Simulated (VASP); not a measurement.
# CdAgTeI: band offset of AgI and CdTe

CdAgTeI, interface, 32 atoms in the cell. PBE, superlattice band alignment; PAW potentials Ag, Cd, I, Te (PBE set).

Materials: AgI, CdTe; Interface: (110); Units of each material: 4.

## Input

INCAR.step1:
```
SYSTEM = CdAgTeI
PREC = Accurate
ENCUT = 380
EDIFF = 1E-7
ISMEAR = 0
SIGMA = 0.05
ALGO = Normal
LREAL = .FALSE.
LASPH = .TRUE.
NELM = 100
LWAVE = .FALSE.
LCHARG = .FALSE.
IBRION = 2
NSW = 30
ISIF = 3
EDIFFG = -0.005
KPAR = 4
```

INCAR.step2:
```
SYSTEM = CdAgTeI
PREC = Accurate
ENCUT = 350
EDIFF = 1E-6
ISMEAR = 0
SIGMA = 0.05
ALGO = Normal
LREAL = .FALSE.
LASPH = .TRUE.
NELM = 100
LWAVE = .FALSE.
LCHARG = .FALSE.
LVHAR = .TRUE.
KPAR = 4
```

INCAR.step3, as INCAR.step2 but for:
```
- ENCUT = 350
- LVHAR = .TRUE.
+ ENCUT = 420
+ IBRION = 2
+ NSW = 30
+ ISIF = 3
+ LATTICE_CONSTRAINTS = .FALSE. .FALSE. .TRUE.
+ EDIFFG = -0.01
```

INCAR.step5:
```
SYSTEM = CdAgTeI
PREC = Accurate
ENCUT = 350
EDIFF = 1E-5
ISMEAR = 0
SIGMA = 0.05
ALGO = Normal
LREAL = .FALSE.
LASPH = .TRUE.
NELM = 100
LWAVE = .FALSE.
LCHARG = .FALSE.
LVHAR = .TRUE.
LHFCALC = .TRUE.
AEXX = 0.25
HFSCREEN = 0.2
GGA = PE
PRECFOCK = Fast
KPAR = 4
```

INCAR.step7:
```
SYSTEM = CdAgTeI
PREC = Accurate
ENCUT = 350
EDIFF = 1E-6
ISMEAR = 0
SIGMA = 0.05
ALGO = Normal
LREAL = .FALSE.
LASPH = .TRUE.
NELM = 100
LWAVE = .FALSE.
LCHARG = .FALSE.
LVHAR = .TRUE.
KPAR = 4
NCORE = 1
IBRION = 2
NSW = 25
ISIF = 2
EDIFFG = -0.03
```

KPOINTS.step1:
```
k-points
0
Gamma
  6 6 6
```

KPOINTS.step2:
```
k-points
0
Gamma
  3 4 4
```

KPOINTS.step3:
```
k-points
0
Gamma
  3 4 5
```

KPOINTS.step7:
```
k-points
0
Gamma
  3 4 1
```

POSCAR.step1:
```
AgI
1.0
    0.0000000000      3.2365000000      3.2365000000
    3.2365000000      0.0000000000      3.2365000000
    3.2365000000      3.2365000000      0.0000000000
I Ag
1 1
Direct
    0.2500000000      0.2500000000      0.2500000000
    0.0000000000      0.0000000000      0.0000000000
```

POSCAR.step2:
```
AgI
1.0
    6.6041835272      0.0000000000      0.0000000000
    0.0000000000      4.6698629563      0.0000000000
    0.0000000000      0.0000000000      4.6698629563
I Ag
2 2
Direct
    0.7500000000      0.5000000000      0.0000000000
    0.2500000000      0.0000000000      0.5000000000
    0.0000000000      0.0000000000      0.0000000000
    0.5000000000      0.5000000000      0.5000000000
```

POSCAR.step3:
```
CdTe
1.0
    6.6041835272      0.0000000000      0.0000000000
    0.0000000000      4.6698629563      0.0000000000
    0.0000000000      0.0000000000      4.2699306748
Te Cd
2 2
Direct
    0.7500000000      0.5000000000      0.0000000000
    0.2500000000      0.0000000000      0.5000000000
    0.0000000000      0.0000000000      0.0000000000
    0.5000000000      0.5000000000      0.5000000000
```

POSCAR.step4:
```
CdTe
1.0
    6.6041835272      0.0000000000      0.0000000000
    0.0000000000      4.6698629563      0.0000000000
    0.0000000000      0.0000000000      4.6718007559
Te Cd
2 2
Direct
    0.7498722710      0.5000000000      0.0000000000
    0.2498722710      0.0000000000      0.5000000000
    0.0001277290      0.0000000000      0.0000000000
    0.5001277290      0.5000000000      0.5000000000
```

POSCAR.step7:
```
CdAgTeI
1.0
    6.6041835272      0.0000000000      0.0000000000
    0.0000000000      4.6698629563      0.0000000000
    0.0000000000      0.0000000000     37.3666548488
I Ag Te Cd
8 8 8 8
Direct
    0.7500000000      0.5000000000      0.0000000000
    0.2500000000      0.0000000000      0.0624870350
    0.7500000000      0.5000000000      0.1249740700
    0.2500000000      0.0000000000      0.1874611060
    0.7500000000      0.5000000000      0.2499481410
    0.2500000000      0.0000000000      0.3124351760
    0.7500000000      0.5000000000      0.3749222110
    0.2500000000      0.0000000000      0.4374092470
    0.0000000000      0.0000000000      0.0000000000
    0.5000000000      0.5000000000      0.0624870350
    0.0000000000      0.0000000000      0.1249740700
    0.5000000000      0.5000000000      0.1874611060
    0.0000000000      0.0000000000      0.2499481410
    0.5000000000      0.5000000000      0.3124351760
    0.0000000000      0.0000000000      0.3749222110
    0.5000000000      0.5000000000      0.4374092470
    0.7498722710      0.5000000000      0.4998962820
    0.2498722710      0.0000000000      0.5624092470
    0.7498722710      0.5000000000      0.6249222110
    0.2498722710      0.0000000000      0.6874351760
    0.7498722710      0.5000000000      0.7499481410
    0.2498722710      0.0000000000      0.8124611060
    0.7498722710      0.5000000000      0.8749740700
    0.2498722710      0.0000000000      0.9374870350
    0.0001277290      0.0000000000      0.4998962820
    0.5001277290      0.5000000000      0.5624092470
    0.0001277290      0.0000000000      0.6249222110
    0.5001277290      0.5000000000      0.6874351760
    0.0001277290      0.0000000000      0.7499481410
    0.5001277290      0.5000000000      0.8124611060
    0.0001277290      0.0000000000      0.8749740700
    0.5001277290      0.5000000000      0.9374870350
```

Commands (each step's output is kept before the next begins):
```
cat potpaw_PBE.64/I/POTCAR potpaw_PBE.64/Ag/POTCAR > POTCAR
cp INCAR.step1 INCAR
cp KPOINTS.step1 KPOINTS
cp POSCAR.step1 POSCAR
mpirun -np 4 vasp_std > vasp.out
rm WAVECAR CHG
cp INCAR.step2 INCAR
cp KPOINTS.step2 KPOINTS
cp POSCAR.step2 POSCAR
mpirun -np 4 vasp_std > vasp.out
cat potpaw_PBE.64/Te/POTCAR potpaw_PBE.64/Cd/POTCAR > POTCAR
rm WAVECAR CHG
cp INCAR.step3 INCAR
cp KPOINTS.step3 KPOINTS
cp POSCAR.step3 POSCAR
mpirun -np 4 vasp_std > vasp.out
rm WAVECAR CHG
cp INCAR.step2 INCAR
cp POSCAR.step4 POSCAR
mpirun -np 4 vasp_std > vasp.out
cat potpaw_PBE.64/I/POTCAR potpaw_PBE.64/Ag/POTCAR > POTCAR
rm WAVECAR CHG
cp INCAR.step5 INCAR
cp KPOINTS.step2 KPOINTS
cp POSCAR.step2 POSCAR
mpirun -np 4 vasp_std > vasp.out
cat potpaw_PBE.64/Te/POTCAR potpaw_PBE.64/Cd/POTCAR > POTCAR
rm WAVECAR CHG
cp POSCAR.step4 POSCAR
mpirun -np 4 vasp_std > vasp.out
cat potpaw_PBE.64/I/POTCAR potpaw_PBE.64/Ag/POTCAR potpaw_PBE.64/Te/POTCAR potpaw_PBE.64/Cd/POTCAR > POTCAR
rm WAVECAR CHG
cp INCAR.step7 INCAR
cp KPOINTS.step7 KPOINTS
cp POSCAR.step7 POSCAR
mpirun -np 4 vasp_std > vasp.out
```

## Result

- Valence offset, second less first (eV): 0.22
- Conduction offset, second less first (eV): -0.53
- Valence offset by core potentials (eV): 0.17
- Valence offset with HSE06 edges (eV): 0.47
- Conduction offset with HSE06 edges (eV): -0.65
- Type: I
- Second's layer height over the first's: 1.000

AgI and CdTe:

| Quantity | AgI | CdTe |
|---|---|---|
| Gap (eV) | 1.34 | 0.59 |
| Gap under HSE06 (eV) | 2.50 | 1.37 |

Limits: the second material is strained onto the first one's lattice, and spin-orbit coupling is left out.

VASP 6.6.1 took 3711 s on 4 cores (Intel Xeon Platinum 8488C (Sapphire Rapids)), a shared host.
